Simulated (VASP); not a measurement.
Level of theory: PBEsol GGA, VASP's PBE PAW potentials (set 64) (plane waves; VASP). For the alloy's cell: Settings: 400 eV cut-off, 8×8×2 Γ-centred mesh, tetrahedra with Blöchl corrections, potentials Si Ge_d.

```json
[
 {"end member": "Ge (diamond)", "E (eV/atom)": "-4.9367", "V (Å³/atom)": "22.71", "gap (eV)": "0.00"},
 {"end member": "Si (diamond)", "E (eV/atom)": "-5.7459", "V (Å³/atom)": "20.08", "gap (eV)": "0.46"}
]
```

An ordered cell with a fraction 0.75 of the second end member relaxes to

```yaml
crystal:
  lattice:
    - [0.00000, 2.74843, 2.74843]
    - [2.74843, 0.00000, 2.74843]
    - [10.95865, 10.95865, 0.03507]
  atoms:
    - { symbol: Si, position: [0.99335, 0.99335, 0.00499] }
    - { symbol: Si, position: [0.24688, 0.24688, 0.06484] }
    - { symbol: Si, position: [0.99849, 0.99849, 0.25113] }
    - { symbol: Si, position: [0.25151, 0.25151, 0.31137] }
    - { symbol: Si, position: [0.00312, 0.00312, 0.49766] }
    - { symbol: Si, position: [0.25665, 0.25665, 0.55751] }
    - { symbol: Ge, position: [0.00418, 0.00418, 0.74686] }
    - { symbol: Ge, position: [0.24582, 0.24582, 0.81564] }
```

Task: Estimate the mixing energy, the deviation from a linear volume and the gap.

Result: Its energy is -5.5315 eV/atom, so the mixing energy is 12 meV/atom. The volume of 20.66 Å³/atom lies -0.3 % from the linear mean. The cell is gapped, 0.32 eV.
